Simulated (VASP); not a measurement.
Method: revTPSS meta-GGA, VASP's PBE PAW potentials (set 64) (plane waves; VASP).

Input for VASP

INCAR:
```
SYSTEM = Ir
PREC = Accurate
ENCUT = 520
EDIFF = 1E-7
NELM = 100
ALGO = Normal
LREAL = .FALSE.
LASPH = .TRUE.
ISMEAR = 1
SIGMA = 0.1
METAGGA = RTPSS
LMIXTAU = .TRUE.
LMAXMIX = 6
LWAVE = .FALSE.
LCHARG = .FALSE.
ISIF = 2
```

### POSCAR
```
Ir
1
    0.0000000000     1.9155474144     1.9155474144
    1.9155474144     0.0000000000     1.9155474144
    1.9155474144     1.9155474144     0.0000000000
Ir
1
Direct
  0.0000000000   0.0000000000   0.0000000000
```

File KPOINTS:
```
kpoints
0
G
16 16 16
0 0 0
```

POTCAR, in this order: Ir (PBE.64 set). Program: vasp_std.

Unless said otherwise, spin-orbit coupling is left out, though it shifts the bands of the heavy elements here.

**Question.** Predict the energy per atom (σ→0), band gap (on the k-mesh).

**Answer.** 
```json
{
 "energy per atom (σ→0)": "31.123 eV/atom",
 "band gap (on the k-mesh)": "none (metal, semimetal or under 0.01 eV)"
}
```

OSZICAR:
```
...
DAV:  13     0.311224804779E+02   -0.30586E-04   -0.10234E-04  3080   0.149E-01    0.529E-02
DAV:  14     0.311224815753E+02    0.10974E-05   -0.33267E-05  2728   0.938E-02    0.190E-02
DAV:  15     0.311224757777E+02   -0.57976E-05   -0.12404E-06  2528   0.204E-02    0.939E-03
DAV:  16     0.311224763585E+02    0.58082E-06   -0.54744E-08  1592   0.395E-03    0.591E-03
DAV:  17     0.311224759772E+02   -0.38126E-06   -0.31961E-08  1272   0.186E-03    0.101E-03
DAV:  18     0.311224761100E+02    0.13277E-06   -0.31812E-09  1184   0.746E-04    0.433E-04
DAV:  19     0.311224760714E+02   -0.38627E-07   -0.55015E-10  1160   0.327E-04
   1 F= 0.31122476E+02 E0= 0.31122643E+02  d E =-.502154E-03
```

The compound is Ir in the fcc structure. It was relaxed first. The energy counts from the reference atom of the PBE potential, not from a revTPSS atom, so its positive sign doesn't mean that the metal is unbound. Only differences at the same level and potential carry meaning.
